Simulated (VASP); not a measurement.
Computed with PBEsol GGA, VASP's PBE PAW potentials (set 64) (plane waves; VASP).

VASP input:

File POSCAR:
```
LiHg
1
    3.2528266832     0.0000000000     0.0000000000
    0.0000000000     3.2528266832     0.0000000000
    0.0000000000     0.0000000000     3.2528266832
Li Hg
1 1
Direct
  0.5000000000   0.5000000000   0.5000000000
  0.0000000000   0.0000000000   0.0000000000
```

**INCAR**
```
! general
SYSTEM =LiHg
PREC   =Accurate
ENCUT  =520   ! plane-wave cut-off (eV)
LREAL  =.FALSE.
LASPH  =.TRUE.   ! aspherical one-centre terms

! electronic loop
EDIFF  =1E-7   ! SCF stop (eV)
NELM   =100
ALGO   =Normal
LMAXMIX=6   ! l cut-off of mixed one-centre charges

! smearing
ISMEAR =-5   ! tetrahedra, Bloechl

! functional
GGA    =PS   ! PBEsol

! ions
ISIF   =2   ! forces and stress, cell fixed

! output
LWAVE  =.FALSE.
LCHARG =.TRUE.
LORBIT =11
NEDOS  =601   ! DOS grid
```

KPOINTS:
```
Automatic mesh
0
Gamma
13 13 13
0 0 0
```

POTCAR, in this order: Li_sv Hg (PBE.64 set). Program: vasp_std.

Question: What will the output report for the number of irreducible k-points (NKPTS), number of bands (NBANDS), largest plane-wave count, number of space-group operations, FFT grid (NGX, NGY, NGZ)?

Answer: 
```yaml
number of irreducible k-points (NKPTS): 84
number of bands (NBANDS): 11
largest_plane_wave_count: 944
number_of_space_group_operations: 48
FFT grid (NGX, NGY, NGZ): 24 × 24 × 24
```

The structure comes from a computed database's LiHg entry (Pm-3m); how it stands against other phases isn't given here. It was relaxed first. The electron count is odd and the run is not spin-polarised, which forces a metal.
